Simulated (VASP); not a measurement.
Level of theory: revTPSS meta-GGA with VASP's PBE PAW potentials (set 64), plane waves.

The input files of a VASP run:

File KPOINTS:
```
K-points
0
gamma
10 10 10
```

### POSCAR
```
InAs
1
    0.0000000000     3.0880334209     3.0880334209
    3.0880334209     0.0000000000     3.0880334209
    3.0880334209     3.0880334209     0.0000000000
In As
1 1
Direct
  0.0000000000   0.0000000000   0.0000000000
  0.2500000000   0.2500000000   0.2500000000
```

### INCAR
```
SYSTEM = InAs
PREC = Accurate
ENCUT = 520
EDIFF = 1E-7
NELM = 200
ALGO = All
LREAL = .FALSE.
LASPH = .TRUE.
ISMEAR = 1
SIGMA = 0.1
METAGGA = RTPSS
LMIXTAU = .TRUE.
LMAXMIX = 4
LWAVE = .FALSE.
LCHARG = .FALSE.
ISIF = 2
```

POTCAR, in this order: In_d As (PBE.64 set). Program: vasp_std.

The resulting files:

File OUTCAR:
```
 ion  position               nearest neighbor table
   1  0.000  0.000  0.000-   2 2.67   2 2.67   2 2.67   2 2.67
   2  0.250  0.250  0.250-   1 2.67   1 2.67   1 2.67   1 2.67
  LATTYP: Found a face centered cubic cell.
 ALAT       =     6.1760668418
 Subroutine PRICEL returns:
 Original cell was already a primitive cell.
 Subroutine GETGRP returns: Found 24 space group operations
The static configuration has the point symmetry T_d .
The dynamic configuration has the point symmetry T_d .
 Subroutine INISYM returns: Found 24 space group operations
 Subroutine IBZKPT returns following result:
 Found     47 irreducible k-points:

 Following reciprocal coordinates:
            Coordinates               Weight
  0.000000  0.000000  0.000000      1.000000
  0.100000  0.000000  0.000000      8.000000
  0.200000  0.000000  0.000000      8.000000
  0.300000  0.000000  0.000000      8.000000
  0.400000  0.000000  0.000000      8.000000
  0.500000  0.000000  0.000000      4.000000
  0.100000  0.100000  0.000000      6.000000
  0.200000  0.100000  0.000000     24.000000
  0.300000  0.100000  0.000000     24.000000
  0.400000  0.100000  0.000000     24.000000
  0.500000  0.100000  0.000000     24.000000
 -0.400000  0.100000  0.000000     24.000000
 -0.300000  0.100000  0.000000     24.000000
 -0.200000  0.100000  0.000000     24.000000
 -0.100000  0.100000  0.000000     12.000000
  0.200000  0.200000  0.000000      6.000000
  0.300000  0.200000  0.000000     24.000000
  0.400000  0.200000  0.000000     24.000000
  0.500000  0.200000  0.000000     24.000000
 -0.400000  0.200000  0.000000     24.000000
 -0.300000  0.200000  0.000000     24.000000
 -0.200000  0.200000  0.000000     12.000000
  0.300000  0.300000  0.000000      6.000000
  0.400000  0.300000  0.000000     24.000000
...
```

File OSZICAR:
```
       N       E                     dE             d eps       ncg     rms           ort
DAV:   1    -0.769957557211E+05   -0.76996E+05   -0.14036E+06   611   0.287E+06
DAV:   2    -0.241073375696E+06   -0.16408E+06   -0.16400E+06   611   0.629E+04
DAV:   3    -0.243129739650E+06   -0.20564E+04   -0.20162E+04   611   0.162E+04
DAV:   4    -0.244476680387E+06   -0.13469E+04   -0.15527E+04   611   0.320E+03
DAV:   5    -0.244713667509E+06   -0.23699E+03   -0.70922E+03   611   0.129E+03
```

stdout:
```
...
 POSCAR found :  2 types and       2 ions
 Reading from existing POTCAR
 Reading from existing POTCAR

 -----------------------------------------------------------------------------
|                                                                             |
|               ----> ADVICE to this user running VASP <----                  |
|                                                                             |
|     You enforced a specific xc type in the INCAR file but a different       |
|     type was found in the POTCAR file.                                      |
|     I HOPE YOU KNOW WHAT YOU ARE DOING!                                     |
|                                                                             |
 -----------------------------------------------------------------------------

 LDA part: xc-table for (None), standard interpolation
 POSCAR, INCAR and KPOINTS ok, starting setup
 WAVECAR not read
 entering main loop
       N       E                     dE             d eps       ncg     rms           ort
DAV:   1    -0.769957557211E+05   -0.76996E+05   -0.14036E+06   611   0.287E+06
DAV:   2    -0.241073375696E+06   -0.16408E+06   -0.16400E+06   611   0.629E+04
DAV:   3    -0.243129739650E+06   -0.20564E+04   -0.20162E+04   611   0.162E+04
DAV:   4    -0.244476680387E+06   -0.13469E+04   -0.15527E+04   611   0.320E+03
DAV:   5    -0.244713667509E+06   -0.23699E+03   -0.70922E+03   611   0.129E+03

 -----------------------------------------------------------------------------
|                     _     ____    _    _    _____     _                     |
|                    | |   |  _ \  | |  | |  / ____|   | |                    |
|                    | |   | |_) | | |  | | | |  __    | |                    |
|                    |_|   |  _ <  | |  | | | | |_ |   |_|                    |
|                     _    | |_) | | |__| | | |__| |    _                     |
|                    (_)   |____/   \____/   \_____|   (_)                    |
|                                                                             |
|                                                                             |
|     EDWAV: internal error, the gradient is not orthogonal 1 7 -2.451e-3     |
|                                                                             |
|     If you are not a developer, you should not encounter this problem.      |
|     Please submit a bug report.                                             |
|                                                                             |
 -----------------------------------------------------------------------------
```

VASP stops with an error: EDWAV: internal error, the gradient is not orthogonal 1 7 -2.451e-3 If you are not a developer, you should not encounter this problem. Please submit a bug report.

The electronic steps had run to unphysically low energies before the stop, so none of the printed energies is a valid revTPSS energy of InAs.

The compound is InAs in the zinc blende structure. This cell is one point of a volume scan, at 1.03 of the reference volume.
